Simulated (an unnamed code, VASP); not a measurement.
# ZrSeS (2H ZrSSe monolayer): VASP beside the unnamed code

Aim: how closely do two programs agree when they are given the same cell, functional and k mesh? Of the first pair: The structure shown is the end of the unnamed-code relaxation below.

Calculated with the unnamed code; plane waves, with VASP 6.6.1 beside it; PBE.

**1. The structure**

The cell holds 3 atoms: 1 Zr, 1 S and 1 Se. Its edges and angles: a = 3.643 Å, b = 3.643 Å, c = 16.720 Å, α = 90.0°, β = 90.0°, γ = 120.0°. As first built, before any earlier steps moved the atoms or strained the cell (in the runner's words): own sheet built from covalent radii; start for a relaxation. Vacuum lies along c.

**2. The unnamed code: relaxation, PBE**

The unnamed code runs on its default PAW (the set named soft_2) files.

This run makes the geometry at which the two programs are then compared.

File input.yaml:

```yaml
crystal:
  lattice:
    - [3.66275, 0.0, 0.0]
    - [-1.831375, 3.172035, 0.0]
    - [0.0, 0.0, 16.72]
  atoms:
    - { symbol: Zr, position: [0.0, 0.0, 0.50443939] }
    - { symbol: S, position: [0.33333333, 0.66666667, 0.6090211] }
    - { symbol: Se, position: [0.33333333, 0.66666667, 0.38653951] }
kpoints:
  mp_grid: { grid: [5, 5, 1] }
scf:
  occupations: { method: fermi_dirac, width: 0.05 }
  max_iter: 100
hamiltonian:
  xc: pbe
relax:
  adjacent_minimum: "off"
  f_tol: 0.05
  max_steps: 40
  cell: { fix: [c, alpha, beta] }
```

The run is started by

```console
$ dft run input.yaml --threads 4 --pin off --max-ram 10240MiB --backend cpu --events-out ev --progress --plain --runs-dir out
```

Numbers of over 12 decimals in the logs are rounded to 6 here.

Output:

```text
Engine: dft, x86_64-unknown-linux-gnu
Pseudopotentials: kind: paw
Pseudopotential: Zr, paw, valence charge 12, recommended cutoff 420 eV (normal), Zr.paw
Pseudopotential: S, paw, valence charge 6, recommended cutoff 420 eV (normal), S.paw
Pseudopotential: Se, paw, valence charge 16, recommended cutoff 420 eV (normal), Se.paw
Functional definition: PBE
  parameter kappa = 0.804
  parameter beta = 0.066725
  exchange = pbe_x(kappa = kappa, mu = beta*pi^2/3)
  correlation = pbe_c(beta = beta)
Crystal: 3 atoms, lattice volume = 194.259 Å³
Basis set: ecut = 420 eV, 3787 PW (Γ), exchange–correlation on 50×50×240 points (8 copies of the dense FFT grid, shifted against one another)
Bands: 21, of which v1, the nominal top of the filled ones, is band 17 counted from 1 (16 counted from 0)
Symmetry: 6 space group operations
Space group: P3m1 (ITA 156), of the structure as read, at distance tolerance 5.8e-5 Å
k-points: 5 of 25 (time reversal used)
Non-local potential: Zr, projectors of the file, l = 0: 3, l = 1: 2, l = 2: 2, l = 3: 2
Non-local potential: S, projectors of the file, l = 0: 2, l = 1: 2, l = 2: 2
Non-local potential: Se, projectors of the file, l = 0: 2, l = 1: 2, l = 2: 3, l = 3: 1
PAW form: soft (Blöchl's): semilocal exchange-correlation on the pseudo side does not see the compensation charge
PAW one-centre angular grid: Zr, 590 points (default); XC on 64 Gauss nodes
PAW one-centre angular grid: S, 110 points (default); XC on 64 Gauss nodes
PAW one-centre angular grid: Se, 590 points (default); XC on 64 Gauss nodes
Initial density: superposition of atomic densities (neutral atoms: chi_scale 0, normalization atom), corrected by the library's trained network
Initial wavefunctions: pseudopotential atomic-orbital guess
Functional: x = pbe(κ = 0.804, μ = 0.219515), c = pbe(β = 0.066725)
SCF iter   1: F=—  HF=-10558.207782 eV  |F-HF|=—  |Δ(HF+E_count)|=         —  Δρ=3.61e-3  dr2=6.92e-2  ethr=1.77e-3  ⟨swp⟩=7.0  Hψ=523  notcnv=0
preconditioner: auto → Resta (q_TF=auto, 2.041 Å⁻¹)  ε∞=3.5  [insulator: Δε(μ)=0.483 eV  Ē_g=6.803 eV  σ=0.050 eV  W_gap=0.98  n_scr=28 (ndim 8)  ℏωp=10.7 eV  f_vac=0.581  D(μ)=0.09/eV (n_scr^D=0)  ε∞_Penn≈3.5  vacuum switching on, ρ_ref=3.4e-3 e/Å³]
SCF iter   2: F=—  HF=-10558.208542 eV  |F-HF|=—  |Δ(HF+E_count)|=   7.60e-4  Δρ=2.61e-3  dr2=4.51e-2  ethr=2.04e-4  ⟨swp⟩=2.0  Hψ=187  notcnv=0
preconditioner: auto → LDOS  [insulator: Δε(μ)=0.368 eV  Ē_g=6.765 eV  σ=0.050 eV  W_gap=0.94  n_scr=28 (ndim 8)  ℏωp=10.7 eV  f_vac=0.581  D(μ)=0.27/eV (n_scr^D=2)  ε∞_Penn≈3.5  β→1.0]
SCF iter   3: F=—  HF=-10558.207064 eV  |F-HF|=—  |Δ(HF+E_count)|=   1.48e-3  Δρ=1.05e-3  dr2=8.64e-3  ethr=1.33e-4  ⟨swp⟩=2.0  Hψ=149  notcnv=0
SCF iter   4: F=—  HF=-10558.207304 eV  |F-HF|=—  |Δ(HF+E_count)|=   2.41e-4  Δρ=5.23e-4  dr2=1.77e-3  ethr=2.54e-5  ⟨swp⟩=2.0  Hψ=144  notcnv=0
SCF iter   5: F=—  HF=-10558.207347 eV  |F-HF|=—  |Δ(HF+E_count)|=   4.29e-5  Δρ=1.99e-4  dr2=2.01e-4  ethr=5.22e-6  ⟨swp⟩=2.0  Hψ=137  notcnv=0
SCF iter   6: F=—  HF=-10558.207370 eV  |F-HF|=—  |Δ(HF+E_count)|=   2.26e-5  Δρ=7.45e-5  dr2=1.31e-5  ethr=5.91e-7  ⟨swp⟩=2.0  Hψ=134  notcnv=0
SCF iter   7: F=—  HF=-10558.207455 eV  |F-HF|=—  |Δ(HF+E_count)|=   8.51e-5  Δρ=2.42e-5  dr2=1.44e-6  ethr=3.86e-8  ⟨swp⟩=2.2  Hψ=160  notcnv=0
SCF iter   8: F=-10558.207456 eV  HF=-10558.207456 eV  |F-HF|=7.07e-8  |Δ(HF+E_count)|=   1.18e-6  Δρ=4.68e-6  dr2=3.45e-8  ethr=2.94e-10  ⟨swp⟩=3.8  Hψ=471  notcnv=0
SCF 1 converged in 8 iterations: F = -10558.207456 eV  dr2 = 3.45e-8
  greatest PAW one-centre occupation: 1.000 electrons in one spin orbital (limit 2), on the Se atom at site 2 (counted from 0), in its partial waves of l = 2
relax step   1: F+E_penalty+E_count = -10558.20745618 eV  Δ(F+E_penalty+E_count) = +0.000e0 eV  max|allowed force component| = 2.622e0 eV/Å  Δτ_max = 0.0000 Å  P = -3.868 GPa  Ω = 194.259 Å³  fix = [c, alpha, beta]  reactions: c -7.712 GPa  (8 SCF iters, dr2 threshold 1.00e-7 eV, accepted)
[...]
relax step   2: F+E_penalty+E_count = -10558.83937907 eV  Δ(F+E_penalty+E_count) = -6.319e-1 eV  max|allowed force component| = 6.085e-1 eV/Å  Δτ_max = 0.1950 Å  P = -0.965 GPa  Ω = 193.091 Å³  energy of the carried Pulay correction = +3.030e-5 eV  fix = [c, alpha, beta]  reactions: c -1.665 GPa  (8 SCF iters, dr2 threshold 3.00e-7 eV, accepted)
[...]
relax step   3: F+E_penalty+E_count = -10558.86539388 eV  Δ(F+E_penalty+E_count) = -2.601e-2 eV  max|allowed force component| = 1.997e-1 eV/Å  Δτ_max = 0.0570 Å  P = +0.360 GPa  Ω = 191.434 Å³  energy of the carried Pulay correction = +7.360e-5 eV  fix = [c, alpha, beta]  reactions: c +0.526 GPa  (8 SCF iters, dr2 threshold 3.00e-7 eV, accepted)
[...]
relax step   4: F+E_penalty+E_count = -10558.86839416 eV  Δ(F+E_penalty+E_count) = -3.000e-3 eV  max|allowed force component| = 1.248e-2 eV/Å  Δτ_max = 0.0131 Å  P = -0.022 GPa  Ω = 192.204 Å³  energy of the carried Pulay correction = +5.344e-5 eV  fix = [c, alpha, beta]  reactions: c -0.028 GPa  (6 SCF iters, dr2 threshold 3.00e-7 eV, accepted)
[...]
relax step   5: F+E_penalty+E_count = -10558.86831900 eV  Δ(F+E_penalty+E_count) = +7.516e-5 eV  max|allowed force component| = 1.238e-2 eV/Å  Δτ_max = 0.0000 Å  P = -0.021 GPa  Ω = 192.204 Å³  fix = [c, alpha, beta]  reactions: c -0.026 GPa  stress off target by 1.81e-2 GPa on what of the cell is left free  SCF on the basis re-selected at this cell (its energy is not comparable with the rows above)  (7 SCF iters)
basis re-selected at this cell: Δ(F+E_penalty+E_count) = +7.516e-5 eV, ΔP = +0.001 GPa vs the last step (what re-selecting the basis moved, of the pressure what is left beyond the Pulay correction that the steps carried, after the strain that the cell walked since its last selection, with what the two solves' SCF thresholds leave and, on support functions, any second-order correction that the steps lacked; it is no m [...]
SCF converged after 7 iterations
Free energy (F): -10558.868319 eV
Harris-Foulkes:  -10558.868319 eV  (|F-HF|=1.82e-12)
Internal energy: -10558.868293 eV  (E = F + TS)
E sigma→0 (E₀):  -10558.868306 eV
Entropy (-TS):   -0.000026 eV (-0.009 meV/atom)
Fermi energy:    -0.831083 eV
--- Per-component energies (eV) ---
  E_band       = -826.925472
  E_kinetic    = 557.781834
  E_local      = -16595.776939  (includes V_loc(G=0)·N_el)
  E_nonlocal   = -488.880957
  E_hartree    = 7971.174413
  E_xc         = -363.436923
  E_vxc        = -377.003920  (∫ρ·V_xc dr)
  E_paw        = -5464.935606  (= ΣΔE_a)
  E_vpaw       = 134.606395  (= ΣTr[D̂ρ^β])
  E_aug_tail   = -0.000560  (compensation charges beyond the density's cutoff)
  E_ewald      = 3825.206443
  E_smearing   = -0.000026  (= −TS)
  E_closure    = -0.000000  (closes the sum)
  Σ components = -10558.868319   (vs F -10558.868319, Δ=0.00e0)
--- Forces (eV/Å), atoms counted from 1 ---
  atom   1  Zr    -0.00000000     0.00000000     0.00481537
  atom   2  S     -0.00000000     0.00000000    -0.01237953
  atom   3  Se     0.00000000     0.00000000     0.00756368
  max |Σ_I F_I| component: 4.81e-7 eV/Å
--- Stress (GPa, compression-positive) ---
       -0.018060      -0.000000      -0.000000
        0.000000      -0.018060       0.000000
       -0.000000       0.000000      -0.026492
  P = ⅓ Tr σ = -0.0209 GPa (-0.209 kbar)
--- Relaxed structure (4 steps of the walk, 4 accepted, 1 SCFs on fresh bases) ---
  F+E_penalty+E_count = -10558.86831900 eV   max|allowed force component| = 1.238e-2 eV/Å   (the final SCF, on the basis selected at the relaxed cell)
  cell:  # Å, volume = 192.2037 Å³
    - [3.643320, 0.0, 0]
    - [-1.821660, 3.155208, 0]
    - [0, 0, 16.72]
  atoms:
    - { symbol: Zr, position: [-3.700743401630845e-17, -2.467162295326583e-17, 0.504988] }
    - { symbol: S, position: [0.333333, 0.666667, 0.594740] }
    - { symbol: Se, position: [0.333333, 0.666667, 0.400272] }
```

The job ended after 5 s (4 threads of Intel Xeon Platinum 8488C (Sapphire Rapids), shared host; peak memory 0.54 GiB).

**3. VASP: single point, PBE, cell relaxed in part, pair 1**

The same cell, functional, mesh and smearing now go to VASP, with its own data sets.

Lines of VASP's logs that name or quote its potential files are left out.

File INCAR:

```
SYSTEM = ZrSeS
PREC = Accurate
ENCUT = 500
EDIFF = 1E-06
NELM = 120
ISMEAR = -1
SIGMA = 0.05
LREAL = .FALSE.
ALGO = Normal
GGA = PE
NBANDS = 18
LASPH = .TRUE.
LORBIT = 11
LWAVE = .FALSE.
LCHARG = .FALSE.
ISIF = 2
GGA_COMPAT = .FALSE.
EFERMI = MIDGAP
```

File POSCAR:

```
ZrSeS
1.0
    3.6433204223      0.0000000000      0.0000000000
   -1.8216602111      3.1552080398      0.0000000000
    0.0000000000      0.0000000000     16.7200000000
Zr S Se
1 1 1
Direct
    0.0000000000      0.0000000000      0.5049879156
    0.3333333333      0.6666666667      0.5947400085
    0.3333333333      0.6666666667      0.4002720759
```

File KPOINTS:

```
Automatic mesh
0
Gamma
5 5 1
0 0 0
```

Potentials, in the order of the species: Zr_sv, S and Se (PBE family, release 64).

The run is started by

```console
$ mpirun -np 1 vasp_std
```

Output:

```text
[banner, memory and clock lines left out]
running    1 mpi-ranks, on    1 nodes
 distrk:  each k-point on    1 cores,    1 groups
 distr:  one band on    1 cores,    1 groups

 POSCAR found type information on POSCAR ZrS Se
 POSCAR found :  3 types and       3 ions
 LDA part: xc-table for (Slater+PW92), standard interpolation
 POSCAR, INCAR and KPOINTS ok, starting setup
 FFT: planning ... GRIDC
 FFT: planning ... GRID_SOFT
 FFT: planning ... GRID
 WAVECAR not read
 entering main loop
       N       E                     dE             d eps       ncg     rms          rms(c)
DAV:   1     0.161640481647E+03    0.16164E+03   -0.10592E+04   212   0.102E+03
DAV:   2    -0.473807398471E+01   -0.16638E+03   -0.16429E+03   224   0.239E+02
DAV:   3    -0.214788725710E+02   -0.16741E+02   -0.16547E+02   328   0.653E+01
DAV:   4    -0.219226598953E+02   -0.44379E+00   -0.44220E+00   240   0.102E+01
DAV:   5    -0.219465236982E+02   -0.23864E-01   -0.23820E-01   292   0.200E+00    0.140E+01
DAV:   6    -0.200986870956E+02    0.18478E+01   -0.73768E+00   216   0.143E+01    0.653E+00
DAV:   7    -0.200360314598E+02    0.62656E-01   -0.70633E-01   214   0.462E+00    0.311E+00
DAV:   8    -0.200326838080E+02    0.33477E-02   -0.15863E-01   238   0.222E+00    0.617E-01
DAV:   9    -0.200302233661E+02    0.24604E-02   -0.16997E-02   212   0.897E-01    0.367E-01
DAV:  10    -0.200299513925E+02    0.27197E-03   -0.21072E-03   248   0.333E-01    0.185E-01
DAV:  11    -0.200298193790E+02    0.13201E-03   -0.32309E-04   230   0.107E-01    0.555E-02
DAV:  12    -0.200296987718E+02    0.12061E-03   -0.19007E-04   240   0.698E-02    0.286E-02
DAV:  13    -0.200297156539E+02   -0.16882E-04   -0.11741E-05   244   0.187E-02    0.156E-02
DAV:  14    -0.200297999678E+02   -0.84314E-04   -0.88087E-05   196   0.373E-02    0.194E-02
DAV:  15    -0.200298133271E+02   -0.13359E-04   -0.43638E-06   240   0.108E-02    0.137E-02
DAV:  16    -0.200298546712E+02   -0.41344E-04   -0.29911E-06   212   0.785E-03    0.279E-03
DAV:  17    -0.200298753836E+02   -0.20712E-04   -0.99962E-07   206   0.427E-03    0.455E-03
DAV:  18    -0.200299138233E+02   -0.38440E-04   -0.15466E-06   188   0.378E-03    0.145E-03
DAV:  19    -0.200299195535E+02   -0.57302E-05   -0.12452E-07   182   0.136E-03    0.108E-03
DAV:  20    -0.200299245105E+02   -0.49570E-05   -0.28500E-07   180   0.162E-03    0.399E-04
DAV:  21    -0.200299257275E+02   -0.12170E-05   -0.41907E-08   144   0.772E-04    0.427E-04
DAV:  22    -0.200299259375E+02   -0.20999E-06   -0.63162E-09   114   0.285E-04
   1 F= -.20029926E+02 E0= -.20029913E+02  d E =-.257506E-04
```

From OUTCAR (step 3):

```text
ion  position               nearest neighbor table
   1  0.000  0.000  0.505-   2 2.58   2 2.58   2 2.58   3 2.74   3 2.74   3 2.74
   2  0.333  0.667  0.595-   1 2.58   1 2.58   1 2.58
   3  0.333  0.667  0.400-   1 2.74   1 2.74   1 2.74

  LATTYP: Found a hexagonal cell.
 ALAT       =     3.6433204223
 C/A-ratio  =     4.5892202886

 Subroutine GETGRP returns: Found  6 space group operations
 (whereof  6 operations were pure point group operations)

The static configuration has the point symmetry C_3v.

 Found      5 irreducible k-points:

   k-points           NKPTS =      5   k-points in BZ     NKDIM =      5   number of bands    NBANDS=     18

   dimension x,y,z NGX =    28 NGY =   28 NGZ =  126
   dimension x,y,z NGXF=    56 NGYF=   56 NGZF=  252

   ENCUT  =  500.0 eV  36.75 Ry    6.06 a.u.   6.64  6.64 30.48*2*pi/ulx,y,z

   NELECT =      24.0000    total number of electrons

 k-points in reciprocal lattice and weights: Automatic mesh
   0.00000000  0.00000000  0.00000000       0.040
   0.20000000  0.00000000  0.00000000       0.240
   0.40000000  0.00000000  0.00000000       0.240
   0.20000000  0.20000000  0.00000000       0.240
   0.40000000  0.20000000  0.00000000       0.240

 average (electrostatic) potential at core
       1 -86.1665       2 -92.9431       3 -59.2917

 E-fermi :  -2.1554

 k-point     1 :       0.0000    0.0000    0.0000
  band No.  band energies     occupation
    ...
      8      -4.2585      2.00000
      9      -4.2585      2.00000
     10      -2.9238      2.00000
     11      -2.7390      1.99998
     12      -2.7390      1.99998
     13      -0.2654      0.00000
     14       1.0833      0.00000
     15       1.0833      0.00000
     16       1.2740      0.00000
     17       1.2740      0.00000
    ...

 k-point     2 :       0.2000    0.0000    0.0000
  band No.  band energies     occupation
    ...
      8      -5.1029      2.00000
      9      -4.1672      2.00000
     10      -3.9515      2.00000
     11      -3.0462      2.00000
     12      -2.6823      1.99995
     13      -1.0213      0.00000
     14       0.9351      0.00000
     15       1.0357      0.00000
     16       1.3804      0.00000
     17       1.8562      0.00000
    ...

 k-point     3 :       0.4000    0.0000    0.0000
  band No.  band energies     occupation
    ...
      8      -5.1891      2.00000
      9      -5.0997      2.00000
     10      -4.3973      2.00000
     11      -2.9627      2.00000
     12      -2.8989      2.00000
     13      -1.6515      0.00008
     14       1.1144      0.00000
     15       1.3891      0.00000
     16       1.9890      0.00000
     17       2.6896      0.00000
    ...

  Total       -0.0133688     -0.0133688     -0.0118159     -0.0000000      0.0000000     -0.0000000
  in kB       -0.1114401     -0.1114401     -0.0984950     -0.0000000      0.0000000     -0.0000000
  external PRESSURE =      -0.1071250 kB  Pullay stress =       0.0000000 kB

  energy-cutoff  :      500.00
  volume of cell :      192.20
      direct lattice vectors                 reciprocal lattice vectors
     3.643320422  0.000000000  0.000000000     0.274474898  0.158468156  0.000000000
    -1.821660211  3.155208040  0.000000000     0.000000000  0.316936312  0.000000000
     0.000000000  0.000000000 16.720000000     0.000000000  0.000000000  0.059808612

 POSITION                                       TOTAL-FORCE (eV/Angst)
 -----------------------------------------------------------------------------------
      0.00000      0.00000      8.44340        -0.000000     -0.000000      0.010829
     -0.00000      2.10347      9.94405         0.000000      0.000000     -0.003938
     -0.00000      2.10347      6.69255        -0.000000     -0.000000     -0.006892
 -----------------------------------------------------------------------------------
    total drift:                                0.000000     -0.000000      0.000009

  FREE ENERGIE OF THE ION-ELECTRON SYSTEM (eV)
  ---------------------------------------------------
  free  energy   TOTEN  =       -20.0299259375 eV

  energy  without entropy=      -20.0299001869  energy(sigma->0) =      -20.02991306

 total charge
# of ion       s       p       d       tot
------------------------------------------
    1        2.167   6.001   1.507   9.674
    2        1.345   2.396   0.000   3.741
    3        1.468   2.361   0.029   3.858
--------------------------------------------------
tot          4.980  10.758   1.536  17.273

[... 2 further parts left out ...]
```

**4. Differences**

Known differences besides the potentials themselves: the data sets hold 34 valence electrons in the unnamed code (on its default PAW (the set named soft_2) files) and 24 in VASP; the cutoff is 420 eV in the unnamed code and 500 eV in VASP; the unnamed code's pressure holds a Pulay correction, VASP's none. Total energies have different zeros and are not compared.

The two programs side by side:

| quantity | unnamed code | VASP | difference |
| --- | --- | --- | --- |
| pressure (GPa) | -0.02 | -0.01 | -0.01 |
| gap on the k mesh (eV) | 1.031 | 1.031 | +0.001 |

The largest component of a force difference here is 14 meV/Å. A gap on the mesh is an upper bound, since the band edges may lie between its points. Where the cell holds vacuum, a pressure given here is an average over it and none of the material.

**5. The unnamed code: relaxation, PBE**

The two programs are compared at the cell with which this relaxation starts, whose forces are those of its first step.

The structure compared here is the start of the unnamed-code relaxation; VASP solves that cell, so the two are compared at the walk's first step.

File input.yaml:

```yaml
crystal:
  lattice:
    - [3.6433204223, 0.0, 0.0]
    - [-1.8216602111, 3.1552080398, 0.0]
    - [0.0, 0.0, 16.72]
  atoms:
    - { symbol: Zr, position: [0.0, 0.0, 0.5049879156] }
    - { symbol: S, position: [0.3333333333, 0.6666666667, 0.5947400085] }
    - { symbol: Se, position: [0.3333333333, 0.6666666667, 0.4002720759] }
kpoints:
  mp_grid: { grid: [8, 8, 1] }
scf:
  occupations: { method: fermi_dirac, width: 0.05 }
  max_iter: 100
hamiltonian:
  xc: pbe
relax:
  adjacent_minimum: "off"
  f_tol: 0.01
  max_steps: 60
  cell: { fix: [c, alpha, beta] }
```

The run is started by

```console
$ dft run input.yaml --threads 4 --pin off --max-ram 10240MiB --backend cpu --events-out ev --progress --plain --runs-dir out
```

Output:

```text
[...]
Crystal: 3 atoms, lattice volume = 192.204 Å³
Basis set: ecut = 420 eV, 3691 PW (Γ), exchange–correlation on 50×50×240 points (8 copies of the dense FFT grid, shifted against one another)
Bands: 21, of which v1, the nominal top of the filled ones, is band 17 counted from 1 (16 counted from 0)
Symmetry: 6 space group operations
[...]
k-points: 10 of 64 (time reversal used)
[...]
P = ⅓ Tr σ = -0.0021 GPa (-0.021 kbar)
--- Relaxed structure (3 steps of the walk, 2 accepted, 1 SCFs on fresh bases) ---
[...]
cell:  # Å, volume = 191.9113 Å³
    - [3.640549, -2.884559293108323e-11, 0]
    - [-1.820274, 3.152808, 0]
    - [0, 0, 16.72]
  atoms:
    - { symbol: Zr, position: [0, -3.701392972968702e-17, 0.505054] }
    - { symbol: S, position: [0.333333, 0.666667, 0.594763] }
    - { symbol: Se, position: [0.333333, 0.666667, 0.400183] }
[key lines of the parts left out:]
SCF converged after 5 iterations
Free energy (F): -10558.872090 eV
Fermi energy:    -0.774820 eV
```

The job ended after 4.1 s (4 threads of Intel Xeon Platinum 8488C (Sapphire Rapids), shared host; peak memory 0.54 GiB).

(Part 1 of 2 ends here.)

[Lines on the potential files, build, host, timing and source positions are cut from VASP's logs without a mark.]

[Logs are printed without paths, hosts, clocks, repeated set-up lines and the standing remarks that a program may print on its own settings, such as how far it seeks lower states.]

[Hosts, paths, dates, database ids (printed as entryN), source tags and the programs' standing remarks are cut or masked in the printed files.]

[VASP runs that did not converge can be left out without a line of their own.]
